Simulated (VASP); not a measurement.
VASP runs on AuI (space group P4_2/ncm) share one base input (LDA (Ceperley-Alder, Perdew-Zunger), plane waves, VASP's LDA PAW potentials (set 64)) and change the settings named in each case.

### KPOINTS
```
Automatic mesh
0
Gamma
4 4 1
0 0 0
```

File POSCAR:
```
AuI
1.0
  4.4094000000   0.0000000000   0.0000000000
  0.0000000000   4.4094000000   0.0000000000
  0.0000000000   0.0000000000  14.2006200000
Au I
4 4
Cartesian
  3.3070500000   1.1023500000  10.6504650000
  1.1023500000   1.1023500000   3.5501550000
  1.1023500000   3.3070500000  10.6504650000
  3.3070500000   3.3070500000   3.5501550000
  0.0000000000   2.2047000000   8.5473531780
  0.0000000000   2.2047000000   1.4470431780
  2.2047000000   0.0000000000   5.6532668220
  2.2047000000   0.0000000000  12.7535768220
```

INCAR:
```
SYSTEM = AuI
PREC = Accurate
ENCUT = 300
EDIFF = 1E-6
NELM = 100
ALGO = Normal
LREAL = .FALSE.
LASPH = .TRUE.
ISMEAR = -1
SIGMA = 0.05
LMAXMIX = 6
LWAVE = .FALSE.
LCHARG = .FALSE.
ISIF = 2
```

POTCAR, in this order: Au I (LDA.64 set). Program: vasp_std.

| change | E(σ→0) (eV/atom) | pressure (GPa) | largest force (eV/Å) |
|---|---|---|---|
| base run | -3.1493 | -3.26 | 0.454 |
| GGA = PS, POTCAR Au I (PBE.64 set) | -2.8164 | -1.71 | 0.262 |
| GGA_COMPAT = .FALSE., LNONCOLLINEAR = .TRUE., LSORBIT = .TRUE., MAGMOM = 0.0 0.0 0.0 0.0 0.0 0.0 0.0 0.0 0.0 0.0 0.0 0.0 0.0 0.0 0.0 0.0 0.0 0.0 0.0 0.0 0.0 0.0 0.0 0.0, program vasp_ncl | -3.3441 | ___ | ___ |
| KPOINTS 1×1×1 Γ-centred mesh | -2.1020 | 8.01 | 0.175 |

**Question.** Fill in the missing entries.

**Answer.** 
- GGA_COMPAT = .FALSE., LNONCOLLINEAR = .TRUE., LSORBIT = .TRUE., MAGMOM = 0.0 0.0 0.0 0.0 0.0 0.0 0.0 0.0 0.0 0.0 0.0 0.0 0.0 0.0 0.0 0.0 0.0 0.0 0.0 0.0 0.0 0.0 0.0 0.0, program vasp_ncl, pressure (GPa): -3.42
- GGA_COMPAT = .FALSE., LNONCOLLINEAR = .TRUE., LSORBIT = .TRUE., MAGMOM = 0.0 0.0 0.0 0.0 0.0 0.0 0.0 0.0 0.0 0.0 0.0 0.0 0.0 0.0 0.0 0.0 0.0 0.0 0.0 0.0 0.0 0.0 0.0 0.0, program vasp_ncl, largest force (eV/Å): 0.449

Energies of different potentials or functionals have different zeros.  Unless said otherwise, spin-orbit coupling is left out, though it shifts the bands of the heavy elements here. At 300 eV the pressure can carry a Pulay error.

Left out are runs that ran out of time, are held back, or changed the cell or the kind of run, fixed moments of cells without a moment, rows past the twelfth, gaps on odd meshes, pressures of charged cells and columns that move by less than the noise.

The structure comes from a computed database's AuI entry (P4_2/ncm); how it stands against other phases isn't given here. The cell was not relaxed at this level, forces remain on its atoms.
